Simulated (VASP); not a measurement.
These are vdW-DF2, VASP's PBE PAW potentials (set 64) (plane waves; VASP) values and carry that method's errors.

VASP ran on this input.

INCAR:
```
LWAVE = F
LUSE_VDW = T
ISMEAR = 0   # Gaussian
LCHARG = F
LREAL = F   # projection in real space or not
SIGMA = 0.05   # width (eV)
LMAXMIX = 4   # l cut-off of mixed one-centre charges
GGA = ML
NELM = 100
AGGAC = 0.0
LORBIT = 11   # lm-projected
EDIFF = 1E-7
LASPH = T
ICHARG = 11   # fixed density
ENCUT = 520   # plane-wave cut-off (eV)
ALGO = Normal
ZAB_VDW = -1.8867
PREC = Accurate
SYSTEM = Sr
```

KPOINTS:
```
k-points along high-symmetry lines
15
Line-mode
Reciprocal
  0.000000   0.000000   0.000000 ! GAMMA
  0.500000   0.000000   0.500000 ! X

  0.500000   0.000000   0.500000 ! X
  0.625000   0.250000   0.625000 ! U

  0.375000   0.375000   0.750000 ! K
  0.000000   0.000000   0.000000 ! GAMMA

  0.000000   0.000000   0.000000 ! GAMMA
  0.500000   0.500000   0.500000 ! L

  0.500000   0.500000   0.500000 ! L
  0.500000   0.250000   0.750000 ! W

  0.500000   0.250000   0.750000 ! W
  0.500000   0.000000   0.500000 ! X
```

File POSCAR:
```
Sr
1.0
  0.0000000000   3.0017374551   3.0017374551
  3.0017374551   0.0000000000   3.0017374551
  3.0017374551   3.0017374551   0.0000000000
Sr
1
Cartesian
  6.0034749102   3.0017374551   3.0017374551
```

POTCAR, in this order: Sr_sv (PBE.64 set). Program: vasp_std. Read from the step before: CHGCAR.

What VASP printed:

**OUTCAR**
```
 ion  position               nearest neighbor table
   1  0.000  0.000  0.000-
  LATTYP: Found a face centered cubic cell.
 ALAT       =     6.0034749102
 Subroutine PRICEL returns:
 Original cell was already a primitive cell.
 Subroutine GETGRP returns: Found 48 space group operations
The static configuration has the point symmetry O_h .
The dynamic configuration has the point symmetry O_h .
 Subroutine INISYM returns: Found 48 space group operations
   k-points           NKPTS =     90   k-points in BZ     NKDIM =     90   number of bands    NBANDS=      9
   number of dos      NEDOS =    301   number of ions     NIONS =      1
   total plane-waves  NPLWV =  32768
   dimension x,y,z NGX =    32 NGY =   32 NGZ =   32
   dimension x,y,z NGXF=    64 NGYF=   64 NGZF=   64
   ions per type =               1
   PREC   = accura    normal or accurate (medium, high low for compatibility)
   ISTART =      0    job   : 0-new  1-cont  2-samecut
   ICHARG =     11    charge: 1-file 2-atom 10-const
   ISPIN  =      1    spin polarized calculation?
   LNONCOLLINEAR =      F non collinear calculations
   LSORBIT =      F    spin-orbit coupling
   INIWAV =      1    electr: 0-lowe 1-rand  2-diag
   ENCUT  =  520.0 eV  38.22 Ry    6.18 a.u.   7.89  7.89  7.89*2*pi/ulx,y,z
   NELM   =    100;   NELMIN=  2; NELMDL= -5     # of ELM steps
   EDIFF  = 0.1E-06   stopping-criterion for ELM
   LREAL  =      F    real-space projection
   NLSPLINE    = F    spline interpolate recip. space projectors
   LMAXMIX     =    4 max onsite mixed and CHGCAR
   VOSKOWN=      0    Vosko Wilk Nusair interpolation
   EDIFFG = 0.1E-05   stopping-criterion for IOM
   NSW    =      0    number of steps for IOM
   NBLOCK =      1;   KBLOCK =      1    inner block; outer block
   IBRION =     -1    ionic relax: 0-MD 1-quasi-New 2-CG
   NFREE  =      0    steps in history (QN), initial steepest desc. (CG)
   ISIF   =      2    stress and relaxation
   ISYM   =      2    0-nonsym 1-usesym 2-fastsym
   TEIN   =    0.0    initial temperature
   TEBEG  =    0.0;   TEEND  =   0.0 temperature during run
   SMASS  =  -3.00    Nose mass-parameter (am)
   PSTRESS=    0.0 pullay stress
   NELECT =      10.0000    total number of electrons
   EFERMI =   0.00;   METHOD = LEGACY
   ISMEAR =     0;   SIGMA  =   0.05  broadening in eV -4-tet -1-fermi 0-gaus
   IALGO  =     38    algorithm
   LDIAG  =      T    sub-space diagonalisation (order eigenvalues)
   IMIX   =      4    mixing-type and parameters
     AMIX     =   0.40;   BMIX     =  1.00
     AMIX_MAG =   1.60;   BMIX_MAG =  1.00
     AMIN     =   0.10
   GGA     = ML    functional components
   VOSKOWN =     0    Vosko Wilk Nusair interpolation
   LHFCALC =     F    Hartree Fock is set to
   LHFONE  =     F    Hartree Fock one center treatment
   AEXX    =    0.0000 exact exchange contribution
   LUSE_VDW   =     T    switch on vdW DFT
   IVDW    =     0    specifies the selected vdW correction
   LEPSILON=     F    determine dielectric tensor
   LRPA    =     F    only Hartree local field effects (RPA)
  energy-cutoff  :      520.00
  volume of cell :       54.09
      direct lattice vectors                 reciprocal lattice vectors
     0.000000000  3.001737455  3.001737455    -0.166570197  0.166570197  0.166570197
     3.001737455  0.000000000  3.001737455     0.166570197 -0.166570197  0.166570197
     3.001737455  3.001737455  0.000000000     0.166570197  0.166570197 -0.166570197
 k-point     1 :   0.0000 0.0000 0.0000  plane waves:    1459
 k-point     2 :   0.0357 0.0000 0.0357  plane waves:    1459
 k-point     3 :   0.0714 0.0000 0.0714  plane waves:    1447
 k-point     4 :   0.1071 0.0000 0.1071  plane waves:    1443
 k-point     5 :   0.1429 0.0000 0.1429  plane waves:    1439
 k-point     6 :   0.1786 0.0000 0.1786  plane waves:    1447
 k-point     7 :   0.2143 0.0000 0.2143  plane waves:    1459
 k-point     8 :   0.2500 0.0000 0.2500  plane waves:    1475
 k-point     9 :   0.2857 0.0000 0.2857  plane waves:    1451
 k-point    10 :   0.3214 0.0000 0.3214  plane waves:    1447
...
```

### OSZICAR
```
       N       E                     dE             d eps       ncg     rms          rms(c)
DAV:   1     0.393548278861E+02    0.39355E+02   -0.49673E+03  1620   0.958E+02
DAV:   2     0.217239506594E+01   -0.37182E+02   -0.36854E+02  1814   0.164E+02
DAV:   3     0.640583329669E+00   -0.15318E+01   -0.15048E+01  2559   0.277E+01
DAV:   4     0.597890158435E+00   -0.42693E-01   -0.42672E-01  2318   0.407E+00
DAV:   5     0.597007667435E+00   -0.88249E-03   -0.88219E-03  2627   0.320E-01
DAV:   6     0.597003341395E+00   -0.43260E-05   -0.43256E-05  2262   0.211E-02
DAV:   7     0.597003306666E+00   -0.34729E-07   -0.34871E-07  2526   0.173E-03
   1 F= 0.59700331E+00 E0= 0.59845647E+00  d E =-.290632E-02
```

**OUTCAR**
```
 val. band max:        1.6863013294   @ k =   0.5000   0.3393   0.6607

 cond. band min:       1.7005617792   @ k =   0.5000   0.3571   0.6429



 k-point     1 :       0.0000    0.0000    0.0000
  band No.  band energies     occupation
      1     -35.1238      2.00000
      2     -16.9435      2.00000
      3     -16.9435      2.00000
      4     -16.9435      2.00000
      5      -2.0298      2.00000
      6       3.8559      0.00000
      7       3.8559      0.00000
      8       3.8559      0.00000
      9       5.2806      0.00000

 k-point     2 :       0.0357    0.0000    0.0357
  band No.  band energies     occupation
      1     -35.1236      2.00000
      2     -16.9461      2.00000
      3     -16.9444      2.00000
      4     -16.9444      2.00000
      5      -2.0015      2.00000
      6       3.8146      0.00000
      7       3.8699      0.00000
      8       3.8699      0.00000
      9       5.2371      0.00000

 k-point     3 :       0.0714    0.0000    0.0714
  band No.  band energies     occupation
      1     -35.1229      2.00000
      2     -16.9538      2.00000
      3     -16.9473      2.00000
      4     -16.9473      2.00000
      5      -1.9172      2.00000
      6       3.6983      0.00000
      7       3.9119      0.00000
      8       3.9119      0.00000
      9       5.1072      0.00000

 k-point     4 :       0.1071    0.0000    0.1071
  band No.  band energies     occupation
      1     -35.1217      2.00000
      2     -16.9662      2.00000
      3     -16.9518      2.00000
      4     -16.9518      2.00000
      5      -1.7786      2.00000
      6       3.5261      0.00000
      7       3.9824      0.00000
      8       3.9824      0.00000
      9       4.8760      0.00000

 k-point     5 :       0.1429    0.0000    0.1429
  band No.  band energies     occupation
      1     -35.1201      2.00000
      2     -16.9825      2.00000
      3     -16.9579      2.00000
      4     -16.9579      2.00000
...
```

The density is held fixed in this step, so its total energy and stress have no physical meaning.

The printed band edges come only from the sampled points of this path and don't show a real gap: Sr is a metal here.

The compound is Sr in the fcc structure. It was relaxed first.
